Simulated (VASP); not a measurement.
Level of theory: optB86b-vdW, VASP's PBE PAW potentials (set 64) (plane waves; VASP 6.6.1).

VASP input:

### KPOINTS
```
k-points along high-symmetry lines
15
Line-mode
Reciprocal
  0.000000   0.000000   0.000000 ! GAMMA
  0.500000   0.000000   0.500000 ! X

  0.500000   0.000000   0.500000 ! X
  0.625000   0.250000   0.625000 ! U

  0.375000   0.375000   0.750000 ! K
  0.000000   0.000000   0.000000 ! GAMMA

  0.000000   0.000000   0.000000 ! GAMMA
  0.500000   0.500000   0.500000 ! L

  0.500000   0.500000   0.500000 ! L
  0.500000   0.250000   0.750000 ! W

  0.500000   0.250000   0.750000 ! W
  0.500000   0.000000   0.500000 ! X
```

### INCAR
```
AGGAC  =  0.0
ALGO  =  Normal
EDIFF  =  1E-7
ENCUT  =  520
GGA  =  MK
ICHARG  =  11
ISMEAR  =  0
LASPH  =  T
LCHARG  =  F
LORBIT  =  11
LREAL  =  F
LUSE_VDW  =  T
LWAVE  =  F
NELM  =  100
PARAM1  =  0.1234
PARAM2  =  1.0
PREC  =  Accurate
SIGMA  =  0.05
SYSTEM  =  Na2S
```

**POSCAR**
```
Na2S
1
    0.0000000000     3.2613232805     3.2613232805
    3.2613232805     0.0000000000     3.2613232805
    3.2613232805     3.2613232805     0.0000000000
Na S
2 1
Direct
  0.2500000000   0.2500000000   0.2500000000
  0.7500000000   0.7500000000   0.7500000000
  0.0000000000   0.0000000000   0.0000000000
```

POTCAR, in this order: Na_pv S (PBE.64 set). Program: vasp_std. Read from the step before: CHGCAR.

The run wrote:

OSZICAR:
```
       N       E                     dE             d eps       ncg     rms          rms(c)
DAV:   1     0.149518844347E+03    0.14952E+03   -0.10599E+04  2520   0.150E+03
DAV:   2     0.668424717083E+01   -0.14283E+03   -0.14027E+03  2748   0.375E+02
DAV:   3    -0.376956928940E+01   -0.10454E+02   -0.10245E+02  3150   0.991E+01
DAV:   4    -0.396413014068E+01   -0.19456E+00   -0.19439E+00  3096   0.144E+01
DAV:   5    -0.396784408835E+01   -0.37139E-02   -0.37138E-02  3154   0.202E+00
DAV:   6    -0.396799707836E+01   -0.15299E-03   -0.15299E-03  3158   0.383E-01
DAV:   7    -0.396800660344E+01   -0.95251E-05   -0.95251E-05  3364   0.901E-02
DAV:   8    -0.396800713527E+01   -0.53183E-06   -0.53180E-06  3172   0.192E-02
DAV:   9    -0.396800716435E+01   -0.29082E-07   -0.29063E-07  2624   0.403E-03
   1 F= -.39680072E+01 E0= -.39680072E+01  d E =-.924403E-12
```

OUTCAR:
```
 val. band max:        0.1721848610   @ k =   0.0000   0.0000   0.0000

 cond. band min:       2.6688518139   @ k =   0.0000   0.0000   0.0000



 k-point     1 :       0.0000    0.0000    0.0000
  band No.  band energies     occupation
      1     -22.1147      2.00000
      2     -22.1147      2.00000
      3     -22.1147      2.00000
      4     -22.0602      2.00000
      5     -22.0602      2.00000
      6     -22.0602      2.00000
      7      -9.9595      2.00000
      8       0.1722      2.00000
      9       0.1722      2.00000
     10       0.1722      2.00000
     11       2.6689      0.00000
     12       7.9598      0.00000
     13       7.9598      0.00000
     14       7.9598      0.00000

 k-point     2 :       0.0357    0.0000    0.0357
  band No.  band energies     occupation
      1     -22.1148      2.00000
      2     -22.1148      2.00000
      3     -22.1138      2.00000
      4     -22.0613      2.00000
      5     -22.0601      2.00000
      6     -22.0601      2.00000
      7      -9.9554      2.00000
      8       0.1310      2.00000
      9       0.1657      2.00000
     10       0.1657      2.00000
     11       2.7304      0.00000
     12       7.9278      0.00000
     13       7.9770      0.00000
     14       7.9770      0.00000

 k-point     3 :       0.0714    0.0000    0.0714
  band No.  band energies     occupation
      1     -22.1152      2.00000
      2     -22.1152      2.00000
      3     -22.1113      2.00000
      4     -22.0643      2.00000
      5     -22.0599      2.00000
      6     -22.0599      2.00000
      7      -9.9435      2.00000
      8       0.0195      2.00000
      9       0.1467      2.00000
     10       0.1467      2.00000
     11       2.9016      0.00000
     12       7.8363      0.00000
     13       8.0280      0.00000
     14       8.0281      0.00000

 k-point     4 :       0.1071    0.0000    0.1071
  band No.  band energies     occupation
      1     -22.1159      2.00000
...
```

The density is held fixed in this step, so its total energy and stress have no physical meaning.

The compound is Na2S in the antifluorite structure. It was relaxed first.
